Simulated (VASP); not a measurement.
**Al: a series in biaxial strain in the (111) plane**

Wanted: the elastic response of Al to biaxial strain in the (111) plane, with a fit that predicts a row left out.

Calculated with VASP 6.6.1; r2SCAN; plane waves and PAW (Al), in the first sound run; inputs show where later runs differ.

## Step 1: The starting structure

Symmetry: Fm-3m, No. 225, cubic system. Conventional cell: a = 4.050 Å, b = 4.050 Å, c = 4.050 Å, α = 90.00°, β = 90.00°, γ = 90.00°. Nearest to Al lie 12 Al at 2.86 Å.

As a file:

```xyz
1
Lattice="0.0000 2.0250 2.0250 2.0250 0.0000 2.0250 2.0250 2.0250 0.0000" Properties=species:S:1:pos:R:3 pbc="T T T"
Al    0.0000    0.0000    0.0000
```

## Step 2: Relax the crystal, r2SCAN

The series starts from the cell that this level prefers, so that zero strain is near zero stress.

This step took 2 runs in a row; the last is shown.

Level: r2SCAN; plane waves and PAW (Al).

INCAR

```
SYSTEM = Al
PREC = Accurate
ENCUT = 450
EDIFF = 1E-07
NELM = 120
ISMEAR = 1
SIGMA = 0.15
LREAL = .FALSE.
ALGO = Normal
METAGGA = R2SCAN
LASPH = .TRUE.
NBANDS = 7
LORBIT = 11
LWAVE = .FALSE.
LCHARG = .FALSE.
KPAR = 8
IBRION = 2
NSW = 40
ISIF = 3
EDIFFG = -0.005
POTIM = 0.4
```

POSCAR

```
Al
1.0
    0.0000000000      1.9938882955      1.9938882955
    1.9938882955      0.0000000000      1.9938882955
    1.9938882955      1.9938882955      0.0000000000
Al
1
Direct
    0.0000000000      0.0000000000      0.0000000000
```

KPOINTS

```
Automatic mesh
0
Gamma
25 25 25
0 0 0
```

Potentials, in the order of the species: Al (PBE family, release 64).

Launch:

```console
mpirun -np 8 vasp_std
```

What it wrote:

```text
[banner, memory and clock lines left out]
running    8 mpi-ranks, on    1 nodes
[...]
|                                                                             |
|           W    W    AA    RRRRR   N    N  II  N    N   GGGG   !!!           |
|           W    W   A  A   R    R  NN   N  II  NN   N  G    G  !!!           |
|           W    W  A    A  R    R  N N  N  II  N N  N  G       !!!           |
|           W WW W  AAAAAA  RRRRR   N  N N  II  N  N N  G  GGG   !            |
|           WW  WW  A    A  R   R   N   NN  II  N   NN  G    G                |
|           W    W  A    A  R    R  N    N  II  N    N   GGGG   !!!           |
|                                                                             |
|     For optimal performance we recommend to set                             |
|       NCORE = 2 up to number-of-cores-per-socket                            |
|     NCORE specifies how many cores store one orbital (NPAR=cpu/NCORE).      |
|     This setting can greatly improve the performance of VASP for DFT.       |
[...]
|     You enforced a specific xc type in the INCAR file but a different       |
|     [... a line on the potential file left out ...]
|     I HOPE YOU KNOW WHAT YOU ARE DOING!                                     |
|                                                                             |

 LDA part: xc-table for (None), standard interpolation
 POSCAR, INCAR and KPOINTS ok, starting setup
[...]
entering main loop
       N       E                     dE             d eps       ncg     rms          rms(c)
DAV:   1    -0.548222542371E+01   -0.54822E+01   -0.84095E+02  6496   0.211E+02
DAV:   2    -0.690578895915E+01   -0.14236E+01   -0.13696E+01  8617   0.213E+01
DAV:   3    -0.691435117248E+01   -0.85622E-02   -0.85566E-02  8736   0.185E+00
DAV:   4    -0.691436927692E+01   -0.18104E-04   -0.18105E-04  9667   0.739E-02
[...]
DAV:  11    -0.673865156935E+01   -0.14568E-06   -0.36500E-09  7322   0.504E-04    0.818E-04
DAV:  12    -0.673865226253E+01   -0.69318E-06   -0.11374E-09  4550   0.187E-04    0.341E-05
DAV:  13    -0.673865223707E+01    0.25465E-07   -0.12092E-10  3892   0.797E-05
   1 F= -.67386522E+01 E0= -.67385719E+01  d E =-.673865E+01
[...]
reached required accuracy - stopping structural energy minimisation
```

Run time: 24 s. Hardware: 8 MPI ranks of Intel Xeon Platinum 8559C (Emerald Rapids), shared host; peak memory 1.1 GiB; 3 min of CPU time.

Lines that name or quote the potential files are left out of all logs, and their timing lines are given in words.

From OUTCAR (step 2):

```text
  Total        0.0035551      0.0035551      0.0035551      0.0000000     -0.0000000     -0.0000000
  in kB        0.3592778      0.3592778      0.3592778      0.0000000     -0.0000000     -0.0000000
  external PRESSURE =       0.3592778 kB  Pullay stress =       0.0000000 kB

 POSITION                                       TOTAL-FORCE (eV/Angst)
 -----------------------------------------------------------------------------------
      0.00000      0.00000      0.00000         0.000000      0.000000      0.000000
 -----------------------------------------------------------------------------------
    total drift:                                0.000000     -0.000000     -0.000000

  FREE ENERGIE OF THE ION-ELECTRON SYSTEM (eV)
  ---------------------------------------------------
  free  energy   TOTEN  =        -6.7386522371 eV

  energy  without entropy=       -6.7384113660  energy(sigma->0) =       -6.73857195

 reached required accuracy - stopping structural energy minimisation

[... 3 further parts left out ...]
[key lines of the parts left out:]
E-fermi :   8.4806
```

This run gave:

* energy(sigma→0) of the program: -6.7386 eV
* stress, compression positive: 0.04 along [111], 0.04 across it (mean), GPa
* volume: 15.854 Å³
* ionic steps: 1

## Step 3: Strain along the normal, r2SCAN

One member in full: the plane is strained by 1.5 %, and the strain along the normal is moved by secant steps until the normal stress is under 0.012 GPa or five steps are spent; the atoms relax at each step.

This step took 3 runs, each at a new trial strain with the atoms of the one before; the last is shown.

Level: r2SCAN; plane waves and PAW (Al).

Changes to INCAR since step 2:

```diff
@@ -15,7 +15,7 @@
 LCHARG = .FALSE.
-KPAR = 8
-IBRION = 2
-NSW = 40
-ISIF = 3
-EDIFFG = -0.005
-POTIM = 0.4
+KPAR = 2
+IBRION = 1
+NSW = 25
+ISIF = 2
+EDIFFG = -0.004
+POTIM = 0.3
```

POSCAR

```
Al
1.0
   -0.0335576030      1.9902390170      1.9902390170
    1.9902390170     -0.0335576030      1.9902390170
    1.9902390170      1.9902390170     -0.0335576030
Al
1
Direct
    0.0000000000      0.0000000000      0.0000000000
```

KPOINTS is that of step 2.

Launch:

```console
mpirun -np 2 vasp_std
```

What it wrote:

```text
[banner, memory and clock lines left out]
running    2 mpi-ranks, on    1 nodes
[...]
[... a notice as in an earlier step ...]

 LDA part: xc-table for (None), standard interpolation
 POSCAR, INCAR and KPOINTS ok, starting setup
[...]
entering main loop
       N       E                     dE             d eps       ncg     rms          rms(c)
DAV:   1    -0.545420901184E+01   -0.54542E+01   -0.80066E+02 20895   0.206E+02
DAV:   2    -0.690705212545E+01   -0.14528E+01   -0.13862E+01 27790   0.211E+01
DAV:   3    -0.691564661085E+01   -0.85945E-02   -0.85885E-02 27986   0.184E+00
DAV:   4    -0.691566720472E+01   -0.20594E-04   -0.20594E-04 31199   0.779E-02
[...]
DAV:   9    -0.673478597711E+01    0.73501E-04   -0.28164E-05 27454   0.422E-02    0.391E-02
DAV:  10    -0.673479924811E+01   -0.13271E-04   -0.48934E-07 31990   0.452E-03    0.321E-03
DAV:  11    -0.673479928417E+01   -0.36059E-07   -0.42992E-09 24024   0.560E-04
   1 F= -.67347993E+01 E0= -.67347468E+01  d E =-.673480E+01
 BRION: g(F)=  0.188E-63 g(S)=  0.000E+00
 reached required accuracy - stopping structural energy minimisation
```

Elapsed: 3.7 min, on 2 MPI ranks; peak memory 0.42 GiB; 7.2 min of CPU time.

OUTCAR, selected parts (step 3):

```text
  Total       -0.1632400     -0.1632400     -0.1632400      0.0816208      0.0816208      0.0816208
  in kB      -16.1787542    -16.1787542    -16.1787542      8.0894553      8.0894553      8.0894553
  external PRESSURE =     -16.1787542 kB  Pullay stress =       0.0000000 kB

 POSITION                                       TOTAL-FORCE (eV/Angst)
 -----------------------------------------------------------------------------------
      0.00000      0.00000      0.00000        -0.000000      0.000000     -0.000000
 -----------------------------------------------------------------------------------
    total drift:                                0.000000      0.000000     -0.000000

  FREE ENERGIE OF THE ION-ELECTRON SYSTEM (eV)
  ---------------------------------------------------
  free  energy   TOTEN  =        -6.7347992842 eV

  energy  without entropy=       -6.7346419476  energy(sigma->0) =       -6.73474684

[... 1 part as in an earlier step ...]

[... 3 further parts left out ...]
[key lines of the parts left out:]
E-fermi :   8.2667
```

This run gave:

| Item | Value |
| --- | --- |
| energy(sigma→0) of the program | -6.7347 eV |
| stress, compression positive | 0.00 along [111], -2.43 across it (mean), GPa |
| ionic steps | 1 |

## Step 4: The whole series

The other members went through these steps as far as the tables show, with the same cutoff and, step by step, the same mesh; 27 runs are not shown. The session took 3.3 core hours (wall time by ranks) on a shared machine.

| in-plane strain (%) | strain along the normal (%) | in-plane stress, tension positive (GPa) | energy above the unstrained row (meV/atom) |
| --- | --- | --- | --- |
| -2.000 | 1.518 | -4.013 | 7.512 |
| -1.500 | 1.141 | ? | ? |
| -1.000 | 0.741 | -1.911 | 1.836 |
| -0.500 | 0.378 | -0.943 | 0.443 |
| 0 | 0.024 | -0.023 | 0.000 |
| 0.500 | -0.314 | 0.869 | 0.406 |
| 1.000 | -0.619 | 1.748 | 1.696 |
| 1.500 | -1.025 | 2.427 | 3.824 |
| 2.000 | -1.484 | 2.964 | 6.501 |

## Step 5: Stress from the known rows

A least-squares parabola through the 8 rows shown, with e the strain in %: stress = − 0.1293 e² + 1.771 e + 0.01400 (GPa), r.m.s. residual 0.051 GPa.

At e = -1.5 this predicts -2.933 GPa.

## Step 6: Checking the prediction

The calculation gives -2.901 GPa, so the prediction is 0.032 GPa too low, within twice the residual of the fit.

Slopes at zero strain, from cubics through all rows: strain ratio -0.672, stress over strain 184 GPa.

## Step 7: Summary of results

- error of the predicted stress: -0.032 GPa
- ratio of normal to in-plane strain: -0.672
- biaxial modulus: 184 GPa

**Reading.** As a check, the curvature of the energy gives 182 GPa for the same modulus (energy per volume = M × strain²), 1 % from the slope of the stress. These are static values: temperature and zero-point motion are left out. In a metal the slopes also depend on mesh and smearing, which were held through the series.

[Lines on the potential files, build, host, timing and source positions are cut from VASP's logs without a mark.]

[Logs are printed without paths, hosts, clocks, repeated set-up lines and the standing remarks that a program may print on its own settings, such as how far it seeks lower states.]

[Hosts, paths, dates, database ids (printed as entryN), source tags and the programs' standing remarks are cut or masked in the printed files.]

[In band tables of VASP the shares of atoms and orbitals are scaled to a sum of 1 inside the atoms' spheres.]
